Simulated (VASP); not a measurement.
# Al3Cu2 in VASP: a series of runs, part 2 of 2

VASP 6.6.1. Earlier steps stand in the parts before.

**4. Single point, PBEsol**

INCAR reads:

```
SYSTEM = Al3Cu2
  PREC = Accurate
  ENCUT = 520
  EDIFF = 1E-6
  ISMEAR = -1
  SIGMA = 0.05
  LREAL = Auto
  LASPH = .True.
  NELM = 100
  ALGO = Normal
  ISIF = 2
  LWAVE = .False.
  LCHARG = .True.
  GGA = PS
  LELF = .True.
  LVHAR = .True.
  ISYM = 0
  NBANDS = 78
```

KPOINTS reads:

```
Automatic mesh
0
Gamma
  1 1 1
  0.25 0.25 0.25
```

POSCAR reads:

```
Al3Cu2
1.0
    6.8921920000     -0.1854640000     -0.0600550000
   -0.1854640000      6.9738980000      0.0067840000
   -0.0600550000      0.0067840000      7.0022850000
Al Cu
12 8
Direct
    0.6102145051      0.1751426603      0.8202792752
    0.2586096602      0.9123575785      0.6142526860
    0.1074466912      0.0496155835      0.9649874461
    0.5448318451      0.8314925860      0.3268294608
    0.9056446665      0.4022702531      0.9137336582
    0.6999762194      0.5245699661      0.5983124636
    0.9132127638      0.1149492882      0.5540213197
    0.7670473941      0.7859182734      0.0548058758
    0.1877392595      0.3887693349      0.4099626436
    0.1176769953      0.6953999878      0.1604159926
    0.4589678066      0.3298801129      0.1601924807
    0.3571978532      0.6114435990      0.8531914202
    0.9169997355      0.8050126941      0.4743546161
    0.8388474749      0.1586531996      0.2123786281
    0.2249456868      0.0468874406      0.3166419289
    0.0083295378      0.7405595069      0.8078369096
    0.2658884385      0.2838578178      0.7538716631
    0.6033174010      0.8490701831      0.6731731334
    0.8263650467      0.5031770964      0.2663945840
    0.5431634347      0.1966903788      0.4834350976
```

Potentials or basis: VASP PAW PBE potentials, release 64 (Al, Cu).

Launch:

```sh
cat potpaw_PBE.64/Al/POTCAR potpaw_PBE.64/Cu/POTCAR > POTCAR
mpirun -np 1 vasp_std > vasp.out
```

OUTCAR:

```text
SYSTEM = Al3Cu2
   PREC = Accurate
   ENCUT = 520
   EDIFF = 1E-6
   ISMEAR = -1
   LREAL = Auto
   LASPH = .True.
   NELM = 100
   ISIF = 2
   GGA = PS
   ISYM = 0

 ion  position               nearest neighbor table
   1  0.610  0.175  0.820-  20 2.40  18 2.50  17 2.57   5 2.59  11 2.85   7 2.87   6 2.93   2 3.28

   2  0.259  0.912  0.614-  15 2.30  18 2.47  16 2.47  13 2.61  17 2.77  12 2.79   7 2.86   3 2.87
                            20 2.87   4 2.92   1 3.28
[... 281 lines left out ...]
  Total      -26.2951015     -3.2240257    -12.1195763    -11.9466279     -5.2515365     -9.5647099
  in kB     -125.2726575    -15.3596010    -57.7389491    -56.9150048    -25.0188781    -45.5672943
  external PRESSURE =     -66.1237359 kB  Pullay stress =       0.0000000 kB

 VOLUME and BASIS-vectors are now :
 -----------------------------------------------------------------------------
  energy-cutoff  :      520.00
  volume of cell :      336.30
      direct lattice vectors                 reciprocal lattice vectors
     6.892192000 -0.185464000 -0.060055000     0.145206421  0.003860415  0.001241621
    -0.185464000  6.973898000  0.006784000     0.003860415  0.143494598 -0.000105913
    -0.060055000  0.006784000  7.002285000     0.001241621 -0.000105913  0.142821277

 POSITION                                       TOTAL-FORCE (eV/Angst)
 -----------------------------------------------------------------------------------
      4.12397      1.11382      5.70837        -0.133182     -0.169051      0.774287
      1.57629      6.31889      4.29183         0.368667     -0.236586      0.735434
      0.67339      0.33263      6.75100        -0.252474     -0.098503      0.540547
      3.58125      5.69992      2.26147        -0.687106      0.286301      0.340559
      6.11240      2.64363      6.34656         0.283804      0.242797      0.494017
      4.69115      3.53254      4.15108         0.212804     -0.216800      0.158994
[... 12 lines left out ...]
      5.58615      3.35765      1.81916        -0.112142      0.011699      0.206127
      3.67808      1.27424      3.35386        -0.135214     -0.203103     -0.555939
 -----------------------------------------------------------------------------------
    total drift:                               -0.001322     -0.005349      0.000804

  FREE ENERGIE OF THE ION-ELECTRON SYSTEM (eV)
  ---------------------------------------------------
  free  energy   TOTEN  =       -82.3451619295 eV

  energy  without entropy=      -82.3170908525  energy(sigma->0) =      -82.33112639
```

OSZICAR:

```text
N       E                     dE             d eps       ncg     rms          rms(c)
DAV:   1     0.931080736264E+03    0.93108E+03   -0.48045E+04   156   0.182E+03
DAV:   2     0.172328293863E+02   -0.91385E+03   -0.89001E+03   156   0.398E+02
DAV:   3    -0.904135020565E+02   -0.10765E+03   -0.96891E+02   178   0.171E+02
[... 11 lines left out ...]
DAV:  15    -0.823451673816E+02    0.32222E-04   -0.10685E-03   224   0.551E-01    0.409E-02
DAV:  16    -0.823451621581E+02    0.52235E-05   -0.38333E-04   224   0.276E-01    0.157E-02
DAV:  17    -0.823451635575E+02   -0.13994E-05   -0.45786E-05   224   0.123E-01    0.131E-02
DAV:  18    -0.823451625342E+02    0.10234E-05   -0.87651E-06   168   0.692E-02    0.831E-03
DAV:  19    -0.823451619295E+02    0.60466E-06   -0.18062E-06    96   0.340E-02
   1 F= -.82345162E+02 E0= -.82331126E+02  d E =-.280711E-01
```

Wall time 2.4 min (1 thread of Intel Xeon 8259CL, shared host); peak memory 0.37 GiB.

Results:

- Free energy: -82.3452 eV
- Pressure: -6.6 GPa
- Largest force: 2.015 eV/Å

Forces on the atoms (eV/Å):
```
Al  -0.133 -0.169  0.774
Al   0.369 -0.237  0.735
Al  -0.252 -0.099  0.541
Al  -0.687  0.286  0.341
Al   0.284  0.243  0.494
Al   0.213 -0.217  0.159
Al  -0.018  1.369  0.919
Al  -0.150  0.481 -0.827
Al  -0.615  0.395  0.151
Al   0.617 -0.004  0.450
Al   0.467 -0.068 -0.629
Al   0.059  0.481 -0.226
Cu   0.203 -1.622 -1.179
Cu  -0.317 -0.170 -0.667
Cu  -0.330 -0.143 -1.205
Cu   0.031 -0.095  0.130
Cu  -0.084 -0.185 -0.331
Cu   0.592 -0.056  0.719
Cu  -0.112  0.012  0.206
Cu  -0.135 -0.203 -0.556
```

Levels at points of the mesh, in eV from the Fermi level:
| k point | band 59 | band 60 | band 61 | band 62 | band 63 | band 64 | band 65 | band 66 |
| --- | --- | --- | --- | --- | --- | --- | --- | --- |
| (0.25, 0.25, 0.25) | -1.39 | -1.34 | -0.38 | -0.17 | 0.17 | 0.44 | 0.49 | 0.80 |

Caveat: the k points lie up to 0.91 Å⁻¹ apart; the atoms stand as in a frame of molecular dynamics; the PAW data sets were made with another functional, which shifts forces and pressure a little.

**5. Single point, PBEsol**

INCAR reads:

```
SYSTEM = Al3Cu2
PREC = Accurate ; ENCUT = 520
EDIFF = 1E-6 ; ISMEAR = -1
SIGMA = 0.05 ; LREAL = Auto
LASPH = .TRUE. ; NELM = 80
ALGO = Normal ; ISIF = 2
LWAVE = .FALSE. ; LCHARG = .FALSE.
GGA = PS ; ISYM = 0
NBANDS = 78
```

KPOINTS is that of step 4.

POSCAR reads:

```
Al3Cu2
1.0
    6.8921920000     -0.1854640000     -0.0600550000
   -0.1854640000      6.9738980000      0.0067840000
   -0.0600550000      0.0067840000      7.0022850000
Al Cu
12 8
Direct
    0.6127948409      0.1695940269      0.8624613063
    0.2586210061      0.9304198934      0.6252141288
    0.0555963179      0.0524455694      0.9948502590
    0.5327858178      0.8672487530      0.3321410135
    0.9050527883      0.4164142077      0.9498083827
    0.7334890288      0.5278982732      0.5981865094
    0.8974127320      0.1381022803      0.5983989849
    0.7190490876      0.8042133555      0.0354965143
    0.1431110728      0.4181611044      0.4069962492
    0.1583618823      0.6997830514      0.1721411075
    0.4712070832      0.3919642949      0.1488705838
    0.3691247727      0.6115732357      0.8500872037
    0.9374986149      0.7919292513      0.4462590471
    0.7802450373      0.1215801299      0.2163827688
    0.2007549603      0.0403283478      0.3147160893
    0.0106578188      0.7416204055      0.8205452795
    0.2633484193      0.2625098439      0.7664764463
    0.6236142490      0.8523737273      0.7008491729
    0.8164664362      0.5284021877      0.2584273864
    0.5329556735      0.2041652551      0.4698447144
```

Launch:

```sh
cat potpaw_PBE.64/Al/POTCAR potpaw_PBE.64/Cu/POTCAR > POTCAR
mpirun -np 1 vasp_std > vasp.out
```

Wall time 2.4 min (1 thread of Intel Xeon 8259CL, shared host); peak memory 0.37 GiB.

Results (log left out):

| Property | Result |
| --- | --- |
| Free energy | -82.8238 eV |
| Pressure | -7.9 GPa |
| Largest force | 1.018 eV/Å |

Forces in eV/Å, atoms in the order of the input:
```
Al  -0.251 -0.082 -0.222
Al   0.400 -0.507  0.781
Al   0.226  0.049 -0.670
Al  -0.197 -0.042  0.843
Al   0.226 -0.045 -0.476
Al  -0.011 -0.049  0.394
Al   0.213 -0.211 -0.306
Al   0.643 -0.347 -0.136
Al  -0.053 -0.862  0.538
Al  -0.193  0.359 -0.540
Al  -0.302 -0.333  0.686
Al  -0.214  0.449 -0.611
Cu  -0.032  0.429  0.435
Cu  -0.105  0.693 -0.209
Cu  -0.159  0.470 -0.169
Cu  -0.023 -0.104 -0.039
Cu  -0.100  0.300 -0.236
Cu   0.214 -0.070 -0.426
Cu  -0.055 -0.353  0.191
Cu  -0.229  0.259  0.172
```

Stress tensor (GPa, compression positive):
```
-15.13  -4.90  -5.96
 -4.90  -2.42  -3.11
 -5.96  -3.11  -6.19
```

Levels at points of the mesh, in eV from the Fermi level:
```
           k point  band 59  band 60  band 61  band 62  band 63  band 64  band 65  band 66
(0.25, 0.25, 0.25)    -1.36    -1.27    -0.42    -0.13     0.13     0.31     0.54     0.89
```

Caveat: the k points lie up to 0.91 Å⁻¹ apart; the atoms stand as in a frame of molecular dynamics; the PAW data sets were made with another functional, which shifts forces and pressure a little.

**6. Single point, PBEsol**

INCAR reads:

```
SYSTEM = Al3Cu2
ALGO = Normal
EDIFF = 1E-7
ENCUT = 520
GGA = PS
ISIF = 2
ISMEAR = -1
ISYM = 0
LASPH = .True.
LCHARG = .False.
LREAL = Auto
LWAVE = .False.
NBANDS = 78
NELM = 80
PREC = Accurate
SIGMA = 0.05
```

KPOINTS is that of step 5.

POSCAR reads:

```
Al3Cu2
1.0
    6.8921920000     -0.1854640000     -0.0600550000
   -0.1854640000      6.9738980000      0.0067840000
   -0.0600550000      0.0067840000      7.0022850000
Al Cu
12 8
Direct
    0.5956780108      0.1526834607      0.8657053574
    0.2851089273      0.9310062738      0.6598837765
    0.0840402615      0.0599446789      0.9662981974
    0.5281738790      0.8667349893      0.3634775723
    0.9059557527      0.4004658721      0.9423692998
    0.7519793878      0.4999292238      0.6041702962
    0.8834264401      0.1173206526      0.5923551057
    0.7496017718      0.8063124271      0.0602182446
    0.1344879554      0.3903044548      0.4161582753
    0.1434151355      0.7130325565      0.1662772342
    0.4629288927      0.3914963662      0.1957427159
    0.3422364249      0.6062745558      0.8537181851
    0.9325438123      0.8112730238      0.4473742846
    0.7497650692      0.1509733103      0.2187444439
    0.2047712860      0.0423257511      0.3026578326
    0.0012282265      0.7310809882      0.8221624952
    0.2698598286      0.2780992369      0.7530323040
    0.6386530548      0.8110170261      0.7184749506
    0.8238618163      0.5016503539      0.2597741773
    0.5144709877      0.2064514203      0.4922907292
```

Potentials or basis: VASP PAW PBE potentials, release 64 (Al, Cu).

Launch:

```sh
cat potpaw_PBE.64/Al/POTCAR potpaw_PBE.64/Cu/POTCAR > POTCAR
mpirun -np 1 vasp_std > vasp.out
```

Wall time 2.4 min (1 thread of Intel Xeon 8259CL, shared host); peak memory 0.37 GiB.

The run converged. Its results:

```yaml
Free_energy: -83.1803 eV
Pressure: -7.8 GPa
Largest_force: 0.789 eV/Å
```

Forces on the atoms (eV/Å):
```
Al  -0.011  0.000  0.058
Al  -0.137 -0.219 -0.617
Al  -0.215 -0.318  0.564
Al   0.255 -0.125 -0.204
Al   0.218  0.064 -0.115
Al   0.067  0.318  0.142
Al   0.063  0.087 -0.012
Al  -0.023 -0.059  0.384
Al   0.069  0.045  0.031
Al  -0.090 -0.293  0.247
Al  -0.199  0.151 -0.519
Al   0.474  0.125 -0.019
Cu  -0.228 -0.688  0.003
Cu  -0.053 -0.123 -0.424
Cu  -0.079 -0.007  0.521
Cu   0.034  0.151 -0.259
Cu  -0.226 -0.120 -0.193
Cu   0.049  0.375 -0.205
Cu   0.169  0.637  0.435
Cu  -0.137  0.000  0.184
```

Stress tensor (GPa, compression positive):
```
-14.98  -5.60  -5.31
 -5.60  -1.11  -2.44
 -5.31  -2.44  -7.32
```

Levels at points of the mesh, in eV from the Fermi level:
```tsv
k point	band 60	band 61	band 62	band 63	band 64	band 65
(0.25, 0.25, 0.25)	-1.30	-0.35	-0.17	0.17	0.45	0.52
```

Caveat: the k points lie up to 0.91 Å⁻¹ apart; the atoms stand as in a frame of molecular dynamics; the PAW data sets were made with another functional, which shifts forces and pressure a little.

**7. Summary**

| cell | smearing | pressure (GPa) | largest force (eV/Å) |
| --- | --- | --- | --- |
| as given, atomic positions A | fermi-dirac 0.0595 eV | -3.3 | 2.23 |
| as given, atomic positions B | fermi-dirac 0.0595 eV | -6.4 | 1.72 |
| as given, atomic positions C | fermi-dirac 0.05 eV | -6.6 | 2.02 |
| as given, atomic positions D | fermi-dirac 0.05 eV | -7.9 | 1.02 |
| as given, atomic positions E | fermi-dirac 0.05 eV | -7.8 | 0.79 |

Alike in all rows: task single point; level PBEsol; potentials or basis VASP PAW PBE potentials, release 64 (Al, Cu); no spin polarisation; k mesh 1 × 1 × 1, shifted; cutoff (eV) 520.

Caveats: all runs use coarse meshes; the atoms stand as in a frame of molecular dynamics; the PAW data sets were made with another functional, which shifts forces and pressure a little.

Absolute energies hang on the potentials; compare differences alone.
